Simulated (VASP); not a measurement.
Wanted: the native input for a VASP 6.6.1 run.

```
Task                   : single point
Functional             : PBEsol
Potentials or basis    : VASP PAW PBE potentials, release 64 (V_sv, Se)
Cutoff                 : 520 eV
k mesh                 : 5 × 5 × 5
Occupations            : gaussian, width 0.05 eV
Spin                   : collinear spin, ferrimagnetic start
Starting moments       : [2.0, -1.0, 0.0, 0.0] μB
Hubbard terms          : V d U = 4 eV
Supercell matrix       : [1, 1, 0, -1, 1, 0, 0, 0, 1]
Further INCAR settings : ALGO = Normal; EDIFF = 1e-06; NBANDS = 31
```

The structure of VSe lies in POSCAR:

```
VSe
1.0
    3.0265211600      3.0265211600      6.0530423200
    3.0265211600     -3.0265211600      0.0000000000
    3.0265211600      3.0265211600      0.0000000000
V Se
2 2
Direct
    0.0000000000      0.0000000000      0.0000000000
    0.5000000000      0.5000000000      0.0000000000
    0.2500000000      0.0000000000      0.2500000000
    0.7500000000      0.5000000000      0.2500000000
```

The cell comes from a database or a generator and needn't be the stable form of this composition.

One way to write it, as run:

INCAR

```
SYSTEM = VSe
PREC     = Accurate       ! precision mode
ENCUT    = 520            ! plane-wave cutoff, eV
EDIFF    = 1E-6           ! SCF threshold, eV
ISMEAR   = 0              ! smearing method
SIGMA    = 0.05           ! smearing width, eV
LREAL    = .False.        ! projectors in reciprocal space
LASPH    = .True.         ! aspherical terms in the spheres
NELM     = 150            ! most SCF steps
ALGO     = Normal         ! electronic algorithm
ISIF     = 2              ! what is computed and relaxed
LWAVE    = .False.        ! write WAVECAR
LCHARG   = .False.        ! write CHGCAR
ISPIN    = 2              ! spin polarisation
MAGMOM   = 2 -1 0 0       ! initial moments
LORBIT   = 11             ! projections on sites
LMAXMIX  = 4              ! l up to which the mixer works
LDAU     = .True.         ! DFT+U
LDAUTYPE = 2            
LDAUL    = 2 -1           ! shell
LDAUU    = 4 0            ! U, eV
LDAUJ    = 0 0          
LDAUPRINT= 1            
GGA      = PS             ! functional
NBANDS   = 31             ! bands
```

KPOINTS

```
regular mesh
0
Gamma
  5 5 5
  0 0 0
```

Potentials or basis: VASP PAW PBE potentials, release 64 (V_sv, Se).

Run with:

```console
$ cat potpaw_PBE.64/V_sv/POTCAR potpaw_PBE.64/Se/POTCAR > POTCAR
$ mpirun -np 1 vasp_std > vasp.out
```

Results of the run:

```yaml
Pressure: -5.1 GPa
Band_gap_on_the_k_mesh: none (metal or under the smearing width)
Net_moment: -0.07 μB per cell
Site_moments: V +2.59, -2.66; Se -0.01 μB
Valence_electrons_inside_the_program's_atomic_spheres: V 11.24, 11.28; Se 3.88
```

Caveat: the PAW data sets were made with another functional, which shifts forces and pressure a little.

It took 3.4 min on 1 thread of Intel(R) Xeon(R) Platinum 8259CL CPU @ 2.50GHz (Skylake/Cascade Lake), on a shared host, peak memory 0.32 GiB.
